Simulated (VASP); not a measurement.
All values below come from LDA (Ceperley-Alder, Perdew-Zunger), VASP's LDA PAW potentials (set 64) (plane waves; VASP). For the first row: Run with 520 eV cut-off, 7×7×7 Γ-centred mesh, Gaussian smearing of 0.050 eV, potentials Mg Te.

```
system              energy (eV/atom)
------------------  ----------------
MgTe (zinc blende)           -3.6532
Mg (hcp)                     -1.8054
Te (trig)                    -3.8041
```

The references are the elements' solids at the same level; no temperature or zero-point terms are added.  Spin-orbit coupling, which matters more for Te than for Mg, is left out.

Question: What is the formation energy per atom of MgTe?

Answer: The references average (1×(-1.8054) + 1×(-3.8041))/2 = -2.8047 eV, so the formation energy is -3.6532 − (-2.8047) = -0.848 eV/atom.
